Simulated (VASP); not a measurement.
Crystal: MgSiSb2.

```
CELL_PARAMETERS angstrom
1.90655 1.10075 6.38868
-1.90655 1.10075 6.38868
0.00000 -2.20150 6.38868
ATOMIC_POSITIONS crystal
Mg 0.50000 0.50000 0.50000
Si 0.00000 0.00000 0.00000
Sb 0.74534 0.74534 0.74534
Sb 0.25466 0.25466 0.25466
```

The cell was built by a generator and needn't be a form met in nature.

- Program: VASP 6.6.1
- Task: relaxation of cell and atoms
- Functional: PBE
- Potentials or basis: VASP PAW PBE potentials, release 64 (Mg, Si, Sb)
- Cutoff: 600 eV
- k mesh: 8 × 8 × 8
- Occupations: gaussian, width 0.05 eV
- Spin: no spin polarisation

At the start: pressure 16.5 GPa; volume 20.11 Å³/atom.

Problem. Where does the relaxation end?

Solution. Over 13 steps the energy falls by 212.5 meV/atom and the volume is 24.43 Å³/atom (+21.5 %); space group R-3m (No. 166, to 0.05 Å).

Step by step:
| step | energy change (eV) | largest force (eV/Å) | pressure (GPa) | volume (Å³) |
| --- | --- | --- | --- | --- |
| 1 | 0.0000 | 0.2012 | 16.52 | 80.44 |
| 2 | -0.6055 | 0.4956 | -4.40 | 107.07 |
| 3 | -0.7443 | 0.4372 | -0.07 | 97.33 |
| 4 | -0.7443 | 0.4401 | -0.28 | 97.69 |
| 5 | -0.7784 | 0.3602 | -0.30 | 97.76 |
| 6 | -0.8452 | 0.0812 | -0.18 | 97.85 |
| 7 | -0.8499 | 0.0350 | -0.03 | 97.84 |
| 8 | -0.8500 | 0.0208 | -0.05 | 97.85 |
| 9 | -0.8500 | 0.0108 | -0.07 | 97.85 |
| 10 | -0.8501 | 0.0042 | 0.05 | 97.59 |
| 11 | -0.8501 | 0.0017 | 0.04 | 97.63 |
| 12 | -0.8501 | 0.0105 | -0.03 | 97.73 |
| 13 | -0.8501 | 0.0083 | -0.01 | 97.71 |

Final structure:
```
CELL_PARAMETERS angstrom
1.96856 1.13655 7.27841
-1.96856 1.13655 7.27841
0.00000 -2.27309 7.27841
ATOMIC_POSITIONS crystal
Mg 0.50000 0.50000 0.50000
Si 0.00000 0.00000 0.00000
Sb 0.74034 0.74034 0.74034
Sb 0.25966 0.25966 0.25966
```

Caveat: the volume moved by over 15 % at a fixed basis, so the end points are rough.

Time and hardware: the PBE cell relaxation behind this (4 atoms in its input) took 11 min of wall time on one MPI rank of AMD EPYC 9R45 (Zen 5). The command was `mpirun -np 1 vasp_std > vasp.out`. The host was shared, so the time is rough.
